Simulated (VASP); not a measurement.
Output of a VASP run:

OSZICAR:
```
       N       E                     dE             d eps       ncg     rms          rms(c)
DAV:   1     0.891820436688E+02    0.89182E+02   -0.67740E+03  1128   0.102E+03
DAV:   2    -0.928012143893E+01   -0.98462E+02   -0.93336E+02  1332   0.237E+02
DAV:   3    -0.136185408102E+02   -0.43384E+01   -0.42747E+01  1548   0.478E+01
DAV:   4    -0.137633005002E+02   -0.14476E+00   -0.14462E+00  1676   0.860E+00
DAV:   5    -0.137655820797E+02   -0.22816E-02   -0.22790E-02  1512   0.107E+00    0.657E+00
DAV:   6    -0.135354159197E+02    0.23017E+00   -0.56911E-01  1316   0.521E+00    0.419E+00
DAV:   7    -0.135106137012E+02    0.24802E-01   -0.17262E-01  1752   0.311E+00    0.156E+00
DAV:   8    -0.135071703065E+02    0.34434E-02   -0.18798E-02  1380   0.982E-01    0.146E-01
DAV:   9    -0.135069132752E+02    0.25703E-03   -0.23362E-03  1396   0.342E-01    0.720E-02
DAV:  10    -0.135069967849E+02   -0.83510E-04   -0.27018E-04  1404   0.159E-01    0.259E-02
DAV:  11    -0.135070008384E+02   -0.40535E-05   -0.16869E-05  1756   0.311E-02    0.136E-02
DAV:  12    -0.135070005255E+02    0.31286E-06   -0.30515E-06  1352   0.114E-02
   1 F= -.13507001E+02 E0= -.13506455E+02  d E =-.109058E-02
```

OUTCAR:
```
------------------------ aborting loop because EDIFF is reached ----------------------------------------
  FORCE on cell =-STRESS in cart. coord.  units (eV):
  Direction    XX          YY          ZZ          XY          YZ          ZX
  --------------------------------------------------------------------------------------
  Total       -0.7275236     -0.7275236     -0.7275236      0.0000000      0.0000000      0.0000000
  in kB      -23.8079378    -23.8079378    -23.8079378      0.0000000      0.0000000      0.0000000
  external PRESSURE =     -23.8079378 kB  Pullay stress =       0.0000000 kB
  volume of cell :       48.96
      direct lattice vectors                 reciprocal lattice vectors
     0.000000000  2.903590000  2.903590000    -0.172200621  0.172200621  0.172200621
     2.903590000  0.000000000  2.903590000     0.172200621 -0.172200621  0.172200621
     2.903590000  2.903590000  0.000000000     0.172200621  0.172200621 -0.172200621
  FREE ENERGIE OF THE ION-ELECTRON SYSTEM (eV)
  ---------------------------------------------------
  free  energy   TOTEN  =       -13.5070005255 eV

  energy  without entropy=      -13.5059099436  energy(sigma->0) =      -13.50645523
```
(Selected blocks of OUTCAR.)

POSCAR:
```
PrS
1
    0.0000000000     2.9035900000     2.9035900000
    2.9035900000     0.0000000000     2.9035900000
    2.9035900000     2.9035900000     0.0000000000
Pr S
1 1
Direct
  0.0000000000   0.0000000000   0.0000000000
  0.5000000000   0.5000000000   0.5000000000
```

Reconstruct the remaining input files.

Several could match; the one computed here: the input of the run itself, PBE GGA, plane waves, VASP's PBE PAW potentials (set 64).

KPOINTS:
```
Automatic mesh
0
Gamma
10 10 10
0 0 0
```

INCAR:
```
SYSTEM=PrS
PREC=Accurate; ENCUT=400; LREAL=.FALSE.
LASPH=.TRUE.; NELECT=16.9
EDIFF=1E-6; NELM=100; ALGO=Normal
LMAXMIX=6
ISMEAR=0; SIGMA=0.05
GGA=PE
ISIF=2
LWAVE=.FALSE.; LCHARG=.FALSE.
```

POTCAR, in this order: Pr_3 S (PBE.64 set). Program: vasp_std.

The 4f electrons are frozen in the core of the lanthanide potential, so 4f levels, which can set the real gap, and their magnetism are missing. The cell is charged, with a uniform compensating background.

The structure comes from a computed database's PrS entry (Fm-3m); how it stands against other phases isn't given here. The cell was not relaxed at this level. The run is one of a series of settings (ISMEAR = 0, NELECT = 16.9, SIGMA = 0.05 against the base run), some of them coarse on purpose. The electron count is odd and the run is not spin-polarised, which forces a metal.
